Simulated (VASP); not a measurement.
# SnTeSe in VASP: further runs, part 2 of 2

VASP 6.6.1. The steps go on from the part before.

### 3 Single point, PBE+D3(BJ) (upper layer slid by (0/6, 2/6) of the cell)

Input file INCAR:

```
PREC = Accurate ; ENCUT = 520
EDIFF = 1E-7 ; ISMEAR = 0
SIGMA = 0.1 ; LREAL = F
LASPH = T ; NELM = 100
ALGO = Fast ; ISIF = 2
LWAVE = F ; LCHARG = F
LDIPOL = T ; IDIPOL = 3
DIPOL = 0.5 0.5 0.390 ; GGA = PE
IVDW = 12 ; NBANDS = 35
```

Input file KPOINTS:

```
regular mesh
0
Gamma
  9 9 1
```

Input file POSCAR:

```
SnTeSe
1.0
    3.9346204727      0.0000000000      0.0000000000
   -1.9673102363      3.4074812836      0.0000000000
    0.0000000000      0.0000000000     24.3465357784
Sn Se Te
2 2 2
Direct
    0.0000000000      0.0000000000      0.2611267592
    0.0000000000      0.3333333333      0.5195401887
    0.3333333333      0.6666666667      0.3254371776
    0.3333333333      1.0000000000      0.4552297703
    0.6666666667      0.3333333333      0.1848312237
    0.6666666667      0.6666666667      0.5958357242
```

Potentials or basis: VASP PAW PBE potentials, release 64 (Sn_d, Se, Te).

On the command line:

```
> cat potpaw_PBE.64/Sn_d/POTCAR potpaw_PBE.64/Se/POTCAR potpaw_PBE.64/Te/POTCAR > POTCAR
> mpirun -np 1 vasp_std > vasp.out
```

OUTCAR:

```text
PREC = Accurate
   ENCUT = 520
   EDIFF = 1E-7
   ISMEAR = 0
   LREAL = F
   LASPH = T
   NELM = 100
   ISIF = 2
   GGA = PE
   IVDW = 12
 IVDW          = 12

 ion  position               nearest neighbor table
   1  0.000  0.000  0.261-   3 2.76   3 2.76   3 2.76   5 2.93   5 2.93   5 2.93
   2  0.000  0.333  0.520-   4 2.76   4 2.76   4 2.76   6 2.93   6 2.93   6 2.93
   3  0.333  0.667  0.325-   1 2.76   1 2.76   1 2.76
   4  0.333  0.000  0.455-   2 2.76   2 2.76   2 2.76
   5  0.667  0.333  0.185-   1 2.93   1 2.93   1 2.93
   6  0.667  0.667  0.596-   2 2.93   2 2.93   2 2.93

  LATTYP: Found a hexagonal cell.
 ALAT       =     3.9346204727
 C/A-ratio  =     6.1877723525

  Lattice vectors:

 A1 = (   3.9346204727,   0.0000000000,   0.0000000000)
 A2 = (  -1.9673102363,   3.4074812836,   0.0000000000)
 A3 = (   0.0000000000,   0.0000000000,  24.3465357784)

Analysis of symmetry for initial positions (statically):
=====================================================================
 Subroutine PRICEL returns:
 Original cell was already a primitive cell.

 Routine SETGRP: Setting up the symmetry group for a
 hexagonal supercell.

 Subroutine GETGRP returns: Found  2 space group operations
 (whereof  1 operations were pure point group operations)
 out of a pool of 24 trial point group operations.

The static configuration has the point symmetry C_1 .
 The point group associated with its full space group is C_2 .

Analysis of symmetry for dynamics (positions and initial velocities):
=====================================================================
 Subroutine PRICEL returns:
 Original cell was already a primitive cell.

 Routine SETGRP: Setting up the symmetry group for a
 hexagonal supercell.

 Subroutine GETGRP returns: Found  2 space group operations
 (whereof  1 operations were pure point group operations)
 out of a pool of 24 trial point group operations.

The dynamic configuration has the point symmetry C_1 .
 The point group associated with its full space group is C_2 .

 Subroutine INISYM returns: Found  2 space group operations
 (whereof  1 operations are pure point group operations),
 and found     1 'primitive' translations

----------------------------------------------------------------------------------------

                                     Primitive cell

  volume of cell :     326.4176

  direct lattice vectors                    reciprocal lattice vectors
     3.934620473  0.000000000  0.000000000     0.254154119  0.146735949  0.000000000
    -1.967310236  3.407481284  0.000000000     0.000000000  0.293471898  0.000000000
     0.000000000  0.000000000 24.346535778     0.000000000  0.000000000  0.041073605

  length of vectors
     3.934620473  3.934620473 24.346535778     0.293471898  0.293471898  0.041073605

  position of ions in fractional coordinates (direct lattice)
     0.000000000  0.000000000  0.261126759
     0.000000000  0.333333333  0.519540189
     0.333333333  0.666666667  0.325437178
     0.333333333  0.000000000  0.455229770
     0.666666667  0.333333333  0.184831224
     0.666666667  0.666666667  0.595835724

  ion indices of the primitive-cell ions
[... 61 lines left out ...]
   number of dos      NEDOS =    301   number of ions     NIONS =      6
   total plane-waves  NPLWV = 172800
   dimension x,y,z NGX =    30 NGY =   30 NGZ =  192
   dimension x,y,z NGXF=    60 NGYF=   60 NGZF=  384
   ions per type =               2   2   2
   NGX,Y,Z   is equivalent  to a cutoff of  12.68, 12.68, 13.11 a.u.
   NGXF,Y,Z  is equivalent  to a cutoff of  25.35, 25.35, 26.22 a.u.
 SYSTEM =  unknown system
   PREC   = accura    normal or accurate (medium, high low for compatibility)
   ISTART =      0    job   : 0-new  1-cont  2-samecut
   ICHARG =      2    charge: 1-file 2-atom 10-const
   ISPIN  =      1    spin polarized calculation?
   LNONCOLLINEAR =      F non collinear calculations
   LSORBIT =      F    spin-orbit coupling
   LASPH  =      T    aspherical Exc in radial PAW
   ENCUT  =  520.0 eV  38.22 Ry    6.18 a.u.   7.32  7.32 45.27*2*pi/ulx,y,z
   NELM   =    100;   NELMIN=  2; NELMDL= -5     # of ELM steps
   EDIFF  = 0.1E-06   stopping-criterion for ELM
   LREAL  =      F    real-space projection
   EDIFFG = 0.1E-05   stopping-criterion for IOM
   NSW    =      0    number of steps for IOM
   IBRION =     -1    ionic relax: 0-MD 1-quasi-New 2-CG
   NFREE  =      0    steps in history (QN), initial steepest desc. (CG)
   ISIF   =      2    stress and relaxation
   ISYM   =      2    0-nonsym 1-usesym 2-fastsym
   POTIM  = 0.5000    time-step for ionic-motion
   TEBEG  =    0.0;   TEEND  =   0.0 temperature during run
   PSTRESS=    0.0 pullay stress
   NELECT =      52.0000    total number of electrons
   NUPDOWN=      -1.0000    fix difference up-down
   EMIN   =  10.00;   EMAX   =-10.00  energy-range for DOS
   EFERMI =   0.00;   METHOD = LEGACY
   ISMEAR =     0;   SIGMA  =   0.10  broadening in eV -4-tet -1-fermi 0-gaus
   EFERMI_NEDOS =   21; number of points for ismear=-14 and -15
   IALGO  =     68    algorithm
   IMIX   =      4    mixing-type and parameters
     AMIX     =   0.40;   BMIX     =  1.00
     AMIX_MAG =   1.60;   BMIX_MAG =  1.00
  volume/ion in A,a.u.               =      54.40       367.13
  Fermi-wavevector in a.u.,A,eV,Ry     =   0.887465  1.677066 10.715879  0.787595
  Thomas-Fermi vector in A             =   2.008767
   LORBIT       =      0    0 simple, 1 ext, 2 COOP (PROOUT), +10 PAW based schemes
   GGA     = PE    functional components
   LHFCALC =     F    Hartree Fock is set to
   AEXX    =    0.0000 exact exchange contribution
   IVDW    =    12    specifies the selected vdW correction
   LEPSILON=     F    determine dielectric tensor
   LRPA    =     F    only Hartree local field effects (RPA)
 non-spin polarized calculation
 RMM-DIIS sequential band-by-band and
 Gauss-broadening in eV      SIGMA  =   0.10
  energy-cutoff  :      520.00
  volume of cell :      326.42
 maximum number of plane-waves:      8833
 NGX is ok and might be reduce to    30
   NGX = 15   NGY = 15   NGZ = 91

 dipolmoment           0.000000      0.000000      0.000024 electrons x Angstroem

 number of electron      52.0000013 magnetization

 dipolmoment           0.000000      0.000000     -0.000001 electrons x Angstroem

 Free energy of the ion-electron system (eV)
  ---------------------------------------------------
  ext. energy  EPLUGINS =         0.00000000
  ---------------------------------------------------
  free energy    TOTEN  =       -21.97651515 eV

  energy without entropy =      -21.96208167  energy(sigma->0) =      -21.96929841

 E-fermi :   0.6027     XC(G=0):  -5.4773

 val. band max:        0.6007768377   @ k =   0.0000   0.1111   0.0000
 cond. band min:       0.6063283855   @ k =   0.1111   0.0000   0.0000
 fundamental gap:      0.0055515478
 Fermi energy:         0.6026897426

 k-point     1 :       0.0000    0.0000    0.0000
  band No.  band energies     occupation
      1     -21.1344      2.00000
      2     -21.1344      2.00000
      3     -21.1326      2.00000
      4     -21.1326      2.00000
      5     -21.0991      2.00000
      6     -21.0990      2.00000
[... 901 lines left out ...]
     34       5.5161      0.00000
     35       6.5546      0.00000

 [... further k-points ...]

------------------------ aborting loop because EDIFF is reached ----------------------------------------

 vacuum level on the upper side and lower side of the slab       (xc-potential included)        -0.084        -0.084

 Edisp (eV)   -1.90959

 E8    (eV) :    -0.8869

  FORCE on cell =-STRESS in cart. coord.  units (eV):
  Direction    XX          YY          ZZ          XY          YZ          ZX
  --------------------------------------------------------------------------------------
  -------------------------------------------------------------------------------------
  Total       0.03062     0.03781     0.20235    -0.00622     0.19110    -0.11033
  in kB       0.15032     0.18560     0.99321    -0.03055     0.93799    -0.54155
  external pressure =        0.44 kB  Pullay stress =        0.00 kB

 VOLUME and BASIS-vectors are now :
 -----------------------------------------------------------------------------
  energy-cutoff  :      520.00
  volume of cell :      326.42
      direct lattice vectors                 reciprocal lattice vectors
     3.934620473  0.000000000  0.000000000     0.254154119  0.146735949  0.000000000
    -1.967310236  3.407481284  0.000000000     0.000000000  0.293471898  0.000000000
     0.000000000  0.000000000 24.346535778     0.000000000  0.000000000  0.041073605

 POSITION                                       TOTAL-FORCE (eV/Angst)
 -----------------------------------------------------------------------------------
      0.00000      0.00000      6.35753        -0.000771      0.021967     -0.016049
     -0.65577      1.13583     12.64900         0.018639     -0.011651      0.016049
     -0.00000      2.27165      7.92327         0.041597     -0.117726      0.038266
      1.31154      0.00000     11.08327        -0.081156      0.094887     -0.038266
      1.96731      1.13583      4.50000         0.008619      0.010117     -0.027090
      1.31154      2.27165     14.50654         0.013072      0.002406      0.027090
 -----------------------------------------------------------------------------------
    total drift:                                0.000006      0.000003      0.000023

  FREE ENERGIE OF THE ION-ELECTRON SYSTEM (eV)
  ---------------------------------------------------
  free  energy   TOTEN  =       -23.8861047223 eV

  energy  without entropy=      -23.8716712452  energy(sigma->0) =      -23.87888798

 vacuum level on the upper side and lower side of the slab         5.428         5.429
```

Wall time 5.7 min (1 thread of Intel Xeon 6975P-C (Granite Rapids), shared host); peak memory 0.6 GiB.

Results:

| Item | Value |
| --- | --- |
| Free energy | -23.8861 eV |
| Largest force | 0.131 eV/Å |
| Band gap on the k mesh | none (metal or under the smearing width) |
| Dispersion energy per atom | -0.318 eV |

Forces in eV/Å, atoms in the order of the input:
```
Sn  -0.001  0.022 -0.016
Sn   0.019 -0.012  0.016
Se   0.042 -0.118  0.038
Se  -0.081  0.095 -0.038
Te   0.009  0.010 -0.027
Te   0.013  0.002  0.027
```
